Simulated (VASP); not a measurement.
Computed with PBEsol GGA, VASP's PBE PAW potentials (set 64) (plane waves; VASP 6.6.1).

VASP input:

**KPOINTS**
```
Regular mesh
0
gamma
  9 9 6
```

### POSCAR
```
MnSb
1.0
  1.9530615582  -3.3828019211   0.0000000000
  1.9530615582   3.3828019211   0.0000000000
  0.0000000000   0.0000000000   5.3442867287
Mn Sb
2 2
direct
  0.0000000000   0.0000000000   0.5000000000
  0.0000000000   0.0000000000   0.0000000000
  0.3333330000   0.6666670000   0.2500000000
  0.6666670000   0.3333330000   0.7500000000
```

**INCAR**
```
SYSTEM=MnSb
PREC=Accurate; ENCUT=500; LREAL=.False.
LASPH=.True.
EDIFF=1E-6; NELM=100; ALGO=Normal
LMAXMIX=4
ISMEAR=1; SIGMA=0.1
GGA=PS
MAGMOM=2*2.8 2*-0.1
ISPIN=2
IBRION=2; NSW=40; ISIF=3
EDIFFG=-0.02; PSTRESS=100
LWAVE=.False.; LCHARG=.False.; LORBIT=10
```

POTCAR, in this order: Mn_pv Sb (PBE.64 set). Program: vasp_std.

**Question.** What will the output report for the number of irreducible k-points (NKPTS), largest plane-wave count, number of space-group operations, FFT grid (NGX, NGY, NGZ)?

**Answer.** 
```yaml
number of irreducible k-points (NKPTS): 48
largest_plane_wave_count: 1827
number_of_space_group_operations: 24
FFT grid (NGX, NGY, NGZ): 28 × 28 × 40
```

The compound is MnSb in the NiAs type structure. This run relaxes it under an external pressure of 10 GPa. Symmetry was kept, so distortions that lower it aren't found.
